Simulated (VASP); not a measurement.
Given:

```xyz
20
Lattice="5.8035 0.0000 0.0000 0.0000 8.1023 0.0000 0.0000 0.0000 5.6851" Properties=species:S:1:pos:R:3 pbc="T T T"
La     5.5547     2.0336     0.0779
La     0.2591     6.0855     5.6219
La     3.1763     6.0387     2.9191
La     2.6651     2.0207     2.7873
Sc     2.8841    -0.0240     0.0094
Sc     0.0148     0.0227     2.8091
Sc     0.0186     4.0923     2.8302
Sc     2.8999     4.0247    -0.0006
O      3.0808     1.9985     5.1197
O      2.6691     6.0388     0.5456
O      5.6090     6.0669     2.2565
O      0.1882     2.0347     3.4274
O      1.7553     7.7084     4.0078
O      4.0853     0.4419     1.6579
O      1.1878     0.4325     1.1591
O      4.6093     7.6773     4.5285
O      4.6104     4.5166     4.5276
O      1.1662     3.6048     1.1846
O      4.0735     3.6123     1.6760
O      1.7245     4.4934     4.0205
```

These are PBE GGA, VASP's PBE PAW potentials (set 64) (plane waves; VASP 6.6.1) values and carry that method's errors. Run with LREAL = Auto, 400 eV cut-off, 4×3×4 Γ-centred mesh, Gaussian smearing of 0.010 eV, potentials La Sc_sv O.

At this cut-off the stress carries a Pulay error, which pulls relaxed volumes low.

### Question
What does the run give for the energy per atom (σ→0), pressure?

### Answer

| Item | Value |
|---|---|
| energy per atom (σ→0) | -8.741 eV/atom |
| pressure | -1.89 GPa |

The absolute energy has meaning only against runs of the same code, potentials and settings.

The structure comes from a computed database's LaScO3 entry; how it stands against other phases isn't given here. The cell was not relaxed at this level, atoms are displaced from their ideal sites.
